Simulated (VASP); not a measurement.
# BeIF (P3_1) in VASP: further runs

The runs below take BeIF through single point, with r2SCAN.

All numbers are computed with VASP 6.6.1; they aren't measurements. Logs are shortened: lines on timing, memory, paths and dates and some standing lists are left out, and cuts for length are marked.

## (1) The cell of the first run

The structure is trigonal, space group P3_1 (No. 144). Conventional cell: a = 6.258 Å, b = 6.258 Å, c = 6.114 Å, α = 90.00°, β = 90.00°, γ = 120.00°. Within 2.1 Å of Be (site symmetry 1) lie 2 F at 1.54 to 1.56 Å. Within 4.0 Å of I (site symmetry 1) lie 4 Be at 2.45 to 3.91 Å and 6 F at 3.20 to 3.72 Å and 4 I at 3.79 to 3.84 Å. F (site symmetry 1) has 2 Be at 1.54 to 1.56 Å within 2.1 Å.

## (2) Single point, r2SCAN

Contents of POSCAR:

```
BeIF
1.0
    6.2581082320      0.0000000000      0.0000000000
    0.0000000000      6.1135309200      0.0000000000
    3.1290541160      0.0000000000      5.4196807090
Be I F
3 3 3
Direct
    0.4767557877      0.3107509225      0.4261790599
    0.4261790599      0.6440842559      0.0970651523
    0.0970651523      0.9774175892      0.4767557877
    0.9086732219      0.2456313592      0.3299513607
    0.3299513607      0.5789646926      0.7613754174
    0.7613754174      0.9122980259      0.9086732219
    0.4854786338      0.4436177183      0.2084001989
    0.3061211673      0.1102843849      0.4854786338
    0.2084001989      0.7769510516      0.3061211673
```

Contents of INCAR.step1:

```
SYSTEM = BeIF
PREC = Accurate ; ENCUT = 520
ISMEAR = 0 ; SIGMA = 0.01
LREAL = .False. ; LASPH = .True.
NELM = 100 ; NBANDS = 34
GGA = PE ; ALGO = Normal
EDIFF = 1E-4 ; LWAVE = .True.
LCHARG = .False.
```

Contents of INCAR.step2:

```
SYSTEM = BeIF
PREC = Accurate ; ENCUT = 520
EDIFF = 1E-6 ; ISMEAR = 0
SIGMA = 0.01 ; LREAL = .False.
LASPH = .True. ; NELM = 100
ALGO = Normal ; ISIF = 2
LWAVE = .False. ; LCHARG = .False.
METAGGA = R2SCAN ; LMIXTAU = .True.
NBANDS = 34 ; ISTART = 1
```

Contents of KPOINTS:

```
regular mesh
0
Gamma
  4 4 4
  0 0 0
```

Potentials or basis: VASP PAW PBE potentials, release 64 (Be, I, F).

Run with:

```bash
$ cat potpaw_PBE.64/Be/POTCAR potpaw_PBE.64/I/POTCAR potpaw_PBE.64/F/POTCAR > POTCAR
$ cp INCAR.step1 INCAR
$ mpirun -np 1 vasp_std > vasp.out
$ cp INCAR.step2 INCAR
$ mpirun -np 1 vasp_std > vasp.out
```

OUTCAR:

```text
SYSTEM = BeIF
   PREC = Accurate
   ENCUT = 520
   EDIFF = 1E-6
   ISMEAR = 0
   LREAL = .False.
   LASPH = .True.
   NELM = 100
   ISIF = 2
   METAGGA = R2SCAN
   ISTART = 1

 ion  position               nearest neighbor table
   1  0.477  0.311  0.426-   8 1.54   7 1.56   5 2.45   4 2.49
   2  0.426  0.644  0.097-   7 1.54   9 1.56   6 2.45   5 2.49
   3  0.097  0.977  0.477-   9 1.54   8 1.56   4 2.45   6 2.49
   4  0.909  0.246  0.330-   3 2.45   1 2.49
   5  0.330  0.579  0.761-   1 2.45   2 2.49
   6  0.761  0.912  0.909-   2 2.45   3 2.49
   7  0.485  0.444  0.208-   2 1.54   1 1.56
   8  0.306  0.110  0.485-   1 1.54   3 1.56
   9  0.208  0.777  0.306-   3 1.54   2 1.56

  LATTYP: Found a hexagonal cell.
 ALAT       =     6.2581082324
 C/A-ratio  =     0.9768976012

  Lattice vectors:

 A1 = (  -3.1290541160,   0.0000000000,   5.4196807090)
 A2 = (   6.2581082320,   0.0000000000,   0.0000000000)
 A3 = (   0.0000000000,   6.1135309200,   0.0000000000)

Analysis of symmetry for initial positions (statically):
=====================================================================
 Subroutine PRICEL returns:
 Original cell was already a primitive cell.

 Routine SETGRP: Setting up the symmetry group for a
 hexagonal supercell.

 Subroutine GETGRP returns: Found  3 space group operations
 (whereof  1 operations were pure point group operations)
 out of a pool of 24 trial point group operations.

The static configuration has the point symmetry C_1 .
 The point group associated with its full space group is C_3 .

Analysis of symmetry for dynamics (positions and initial velocities):
=====================================================================
 Subroutine PRICEL returns:
 Original cell was already a primitive cell.

 Routine SETGRP: Setting up the symmetry group for a
 hexagonal supercell.

 Subroutine GETGRP returns: Found  3 space group operations
 (whereof  1 operations were pure point group operations)
 out of a pool of 24 trial point group operations.

The dynamic configuration has the point symmetry C_1 .
 The point group associated with its full space group is C_3 .

 Subroutine INISYM returns: Found  3 space group operations
 (whereof  1 operations are pure point group operations),
 and found     1 'primitive' translations

[... 103 lines left out ...]
   ISIF   =      2    stress and relaxation
   ISYM   =      2    0-nonsym 1-usesym 2-fastsym
   POTIM  = 0.5000    time-step for ionic-motion
   TEBEG  =    0.0;   TEEND  =   0.0 temperature during run
   PSTRESS=    0.0 pullay stress
   NELECT =      48.0000    total number of electrons
   NUPDOWN=      -1.0000    fix difference up-down
   EMIN   =  10.00;   EMAX   =-10.00  energy-range for DOS
   EFERMI =   0.00;   METHOD = LEGACY
   ISMEAR =     0;   SIGMA  =   0.01  broadening in eV -4-tet -1-fermi 0-gaus
   EFERMI_NEDOS =   21; number of points for ismear=-14 and -15
   IALGO  =     38    algorithm
   IMIX   =      4    mixing-type and parameters
     AMIX     =   0.40;   BMIX     =  1.00
     AMIX_MAG =   1.60;   BMIX_MAG =  1.00
  volume/ion in A,a.u.               =      23.04       155.48
  Fermi-wavevector in a.u.,A,eV,Ry     =   1.005200  1.899552 13.747682  1.010426
  Thomas-Fermi vector in A             =   2.137864
   LORBIT       =      0    0 simple, 1 ext, 2 COOP (PROOUT), +10 PAW based schemes
   METAGGA = R2SCAN    functional components
   LHFCALC =     F    Hartree Fock is set to
   AEXX    =    0.0000 exact exchange contribution
   IVDW    =     0    specifies the selected vdW correction
   LEPSILON=     F    determine dielectric tensor
   LRPA    =     F    only Hartree local field effects (RPA)
 non-spin polarized calculation
 Gauss-broadening in eV      SIGMA  =   0.01
  energy-cutoff  :      520.00
  volume of cell :      207.35
 maximum number of plane-waves:      5609
 NGX is ok and might be reduce to    48
   NGX = 23   NGY = 23   NGZ = 23

 number of electron      47.9999989 magnetization

 Free energy of the ion-electron system (eV)
  ---------------------------------------------------
  ext. energy  EPLUGINS =         0.00000000
  ---------------------------------------------------
  free energy    TOTEN  =      -113.51860465 eV

  energy without entropy =     -113.51860465  energy(sigma->0) =     -113.51860465

 E-fermi :   1.5660     XC(G=0):  -8.2823

 val. band max:        1.5106322519   @ k =   0.5000   0.0000   0.2500
 cond. band min:       5.8248307336   @ k =   0.0000   0.0000   0.0000
 fundamental gap:      4.3141984817
 Fermi energy:         1.5660298115

 k-point     1 :       0.0000    0.0000    0.0000
  band No.  band energies     occupation
      1     -25.4040      2.00000
      2     -25.0866      2.00000
      3     -25.0866      2.00000
      4     -11.0962      2.00000
      5     -10.3992      2.00000
      6     -10.3992      2.00000
[... 507 lines left out ...]
     33       9.3875      0.00000
     34       9.8492      0.00000

------------------------ aborting loop because EDIFF is reached ----------------------------------------

  FORCE on cell =-STRESS in cart. coord.  units (eV):
  Direction    XX          YY          ZZ          XY          YZ          ZX
  --------------------------------------------------------------------------------------
  -------------------------------------------------------------------------------------
  Total        0.0678445      0.1041229      0.0678445     -0.0000000      0.0000000      0.0000005
  in kB        0.5242231      0.8045409      0.5242231     -0.0000000      0.0000000      0.0000035
  external PRESSURE =       0.6176624 kB  Pullay stress =       0.0000000 kB

 VOLUME and BASIS-vectors are now :
 -----------------------------------------------------------------------------
  energy-cutoff  :      520.00
  volume of cell :      207.35
      direct lattice vectors                 reciprocal lattice vectors
     6.258108232  0.000000000  0.000000000     0.159792698  0.000000000 -0.092256357
     0.000000000  6.113530920  0.000000000     0.000000000  0.163571594  0.000000000
     3.129054116  0.000000000  5.419680709     0.000000000  0.000000000  0.184512715

 POSITION                                       TOTAL-FORCE (eV/Angst)
 -----------------------------------------------------------------------------------
      4.31713      1.89979      2.30975         0.033197     -0.018451      0.013289
      2.97080      3.93763      0.52606        -0.005090     -0.018451     -0.035394
      2.09924      5.97547      2.58386        -0.028107     -0.018451      0.022105
      6.71901      1.50167      1.78823        -0.001948      0.009405     -0.004482
      4.44726      3.53952      4.12641        -0.002908      0.009405      0.003928
      7.60806      5.57736      4.92472         0.004855      0.009405      0.000554
      3.69027      2.71207      1.12946        -0.003661      0.009047     -0.009148
      3.43483      0.67423      2.63114         0.009753      0.009047      0.001404
      2.26206      4.74991      1.65908        -0.006092      0.009047      0.007744
 -----------------------------------------------------------------------------------
    total drift:                                0.000002      0.001966     -0.000003

  FREE ENERGIE OF THE ION-ELECTRON SYSTEM (eV)
  ---------------------------------------------------
  free  energy   TOTEN  =      -113.5186046493 eV

  energy  without entropy=     -113.5186046493  energy(sigma->0) =     -113.51860465
```

OSZICAR.step1:

```text
N       E                     dE             d eps       ncg     rms          rms(c)
DAV:   1     0.327437343363E+03    0.32744E+03   -0.20874E+04   952   0.119E+03
DAV:   2    -0.907003615087E+01   -0.33651E+03   -0.32281E+03  1240   0.257E+02
DAV:   3    -0.383481258923E+02   -0.29278E+02   -0.29132E+02  1208   0.866E+01
DAV:   4    -0.388182390145E+02   -0.47011E+00   -0.46970E+00  1224   0.122E+01
DAV:   5    -0.388244954570E+02   -0.62564E-02   -0.62549E-02  1198   0.134E+00    0.960E+00
DAV:   6    -0.372365526337E+02    0.15879E+01   -0.68674E+00  1144   0.140E+01    0.447E+00
DAV:   7    -0.372628483371E+02   -0.26296E-01   -0.31106E-01  1038   0.262E+00    0.272E+00
DAV:   8    -0.372852849725E+02   -0.22437E-01   -0.77552E-02  1144   0.165E+00    0.397E-01
DAV:   9    -0.372869812864E+02   -0.16963E-02   -0.57872E-03  1200   0.437E-01    0.174E-01
DAV:  10    -0.372878921470E+02   -0.91086E-03   -0.17151E-03  1018   0.198E-01    0.494E-02
DAV:  11    -0.372879449134E+02   -0.52766E-04   -0.69469E-05   848   0.526E-02
   1 F= -.37287945E+02 E0= -.37287945E+02  d E =-.716376E-14
```

It took 10 min on 1 thread of Intel Xeon Platinum 8259CL at 2.50GHz (Skylake/Cascade Lake), shared host; peak memory 0.41 GiB.

Results:

```
Free energy            : -113.5186 eV
Pressure               : 0.1 GPa
Largest force          : 0.040 eV/Å
Band gap on the k mesh : 4.31 eV (least direct gap 4.76 eV)
```

Forces on the atoms (eV/Å):
```
Be   0.033 -0.018  0.013
Be  -0.005 -0.018 -0.035
Be  -0.028 -0.018  0.022
I   -0.002  0.009 -0.004
I   -0.003  0.009  0.004
I    0.005  0.009  0.001
F   -0.004  0.009 -0.009
F    0.010  0.009  0.001
F   -0.006  0.009  0.008
```

Levels at points of the mesh, in eV from the valence-band top:
```csv
k point,band 21,band 22,band 23,band 24,band 25,band 26,band 27,band 28
"(0.00, 0.00, 0.00)",-1.73,-0.87,-0.45,-0.45,4.31,5.02,5.02,5.92
"(0.50, 0.00, 0.00)",-1.69,-1.02,-0.64,-0.10,4.76,5.45,5.79,6.08
"(0.00, 0.50, 0.00)",-1.80,-1.28,-1.28,0.00,5.13,5.13,5.73,6.51
"(0.50, 0.50, 0.00)",-1.58,-0.68,-0.48,-0.41,5.01,5.38,5.80,6.04
```

Caveat: the PAW data sets were made with another functional, which shifts forces and pressure a little; spin-orbit coupling is left out, which moves the levels of the heavy elements. A k mesh can miss the band edges.

## (3) Single point, r2SCAN

Contents of POSCAR:

```
BeIF
1.0
    6.2581082320      0.0000000000      0.0000000000
    3.1290541160      5.4196807090      0.0000000000
    0.0000000000      0.0000000000      6.1135309200
Be I F
3 3 3
Direct
    0.5232442123      0.9029348477      0.3107509225
    0.5738209401      0.5232442123      0.6440842559
    0.9029348477      0.5738209401      0.9774175892
    0.0913267781      0.2386245826      0.2456313592
    0.6700486393      0.0913267781      0.5789646926
    0.2386245826      0.6700486393      0.9122980259
    0.5145213662      0.6938788327      0.4436177183
    0.6938788327      0.7915998011      0.1102843849
    0.7915998011      0.5145213662      0.7769510516
```

Contents of INCAR.step1:

```
SYSTEM = BeIF
PREC = Accurate
ENCUT = 520
ISMEAR = 0
SIGMA = 0.01
LREAL = .FALSE.
LASPH = .TRUE.
NELM = 60
NBANDS = 34
GGA = PE
ALGO = Normal
EDIFF = 1E-4
LWAVE = .TRUE.
LCHARG = .FALSE.
```

Contents of INCAR.step2:

```
SYSTEM = BeIF
PREC = Accurate
ENCUT = 520
EDIFF = 1E-7
ISMEAR = 0
SIGMA = 0.01
LREAL = .FALSE.
LASPH = .TRUE.
NELM = 60
ALGO = Normal
ISIF = 2
LWAVE = .FALSE.
LCHARG = .FALSE.
METAGGA = R2SCAN
LMIXTAU = .TRUE.
NBANDS = 34
ISTART = 1
```

Contents of KPOINTS:

```
regular mesh
0
G
  4 4 4
  0 0 0
```

Potentials or basis: VASP PAW PBE potentials, release 64 (Be, I, F).

Run with:

```bash
$ cat potpaw_PBE.64/Be/POTCAR potpaw_PBE.64/I/POTCAR potpaw_PBE.64/F/POTCAR > POTCAR
$ cp INCAR.step1 INCAR
$ mpirun -np 1 vasp_std > vasp.out
$ cp INCAR.step2 INCAR
$ mpirun -np 1 vasp_std > vasp.out
```

Wall time 12 min (1 thread of Intel Xeon Platinum 8259CL at 2.50GHz (Skylake/Cascade Lake), shared host); peak memory 0.41 GiB.

The run converged. Its results:

```yaml
Free_energy: -113.5186 eV
Pressure: 0.1 GPa
Largest_force: 0.040 eV/Å
Band_gap_on_the_k_mesh: 4.31 eV (least direct gap 4.76 eV)
```

Forces on the atoms (eV/Å):
```
Be  -0.005  0.035 -0.018
Be  -0.028 -0.022 -0.018
Be   0.033 -0.013 -0.018
I   -0.003 -0.004  0.009
I    0.005 -0.001  0.009
I   -0.002  0.004  0.009
F   -0.006 -0.008  0.009
F   -0.004  0.009  0.009
F    0.010 -0.002  0.009
```

Levels at points of the mesh, in eV from the valence-band top:
| k point | band 20 | band 21 | band 22 | band 23 | band 24 | band 25 | band 26 | band 27 | band 28 | band 29 |
| --- | --- | --- | --- | --- | --- | --- | --- | --- | --- | --- |
| (0.00, 0.00, 0.00) | -1.73 | -1.73 | -0.87 | -0.45 | -0.45 | 4.31 | 5.02 | 5.02 | 5.92 | 6.17 |
| (0.50, 0.00, 0.00) | -1.93 | -1.69 | -1.02 | -0.64 | -0.10 | 4.76 | 5.45 | 5.79 | 6.08 | 6.28 |
| (0.00, 0.00, 0.50) | -1.80 | -1.80 | -1.28 | -1.28 | 0.00 | 5.13 | 5.13 | 5.73 | 6.51 | 6.51 |
| (0.50, 0.00, 0.50) | -2.03 | -1.58 | -0.68 | -0.48 | -0.41 | 5.01 | 5.38 | 5.80 | 6.04 | 6.51 |

Caveat: the PAW data sets were made with another functional, which shifts forces and pressure a little; spin-orbit coupling is left out, which moves the levels of the heavy elements.
